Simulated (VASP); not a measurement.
GaBiH2, 4 atoms in the cell. The cell holds a slab with vacuum, 4 atoms: a = 4.537 Å, b = 4.537 Å, c = 25.858 Å, α = 90.00°, β = 90.00°, γ = 120.00°. The cell was built by a generator and needn't be a form met in nature. The cell isn't the ideal one: the lower layer alone in the bilayer's cell.

| Property | Result |
| --- | --- |
| Program | VASP 6.6.1 |
| Task | single point |
| Functional | PBE |
| Dispersion | D3(BJ) |
| Potentials or basis | VASP PAW PBE potentials, release 64 (Ga_d, Bi_d, H) |
| Cutoff | 520 eV |
| k mesh | 6 × 6 × 1 |
| Occupations | gaussian, width 0.05 eV |
| Spin | no spin polarisation |
| Dipole correction | yes |
| Further INCAR settings | ALGO = Normal; EDIFF = 1e-07; NBANDS = 23 |

Potentials or basis: VASP PAW PBE potentials, release 64 (Ga_d, Bi_d, H).

Launch:

```bash
$ cat potpaw_PBE.64/Ga_d/POTCAR potpaw_PBE.64/Bi_d/POTCAR potpaw_PBE.64/H/POTCAR > POTCAR
$ mpirun -np 1 vasp_std > vasp.out
```

Hardware: 1 thread of Intel(R) Xeon(R) Platinum 8259CL CPU @ 2.50GHz (Skylake/Cascade Lake) (shared host).

**Question.** How long does it take, and how much memory?

**Answer.** It took 2.5 min on 1 thread of Intel(R) Xeon(R) Platinum 8259CL CPU @ 2.50GHz (Skylake/Cascade Lake) (shared host), peak memory 0.57 GiB. Counts: scf iterations 24, k points 7.
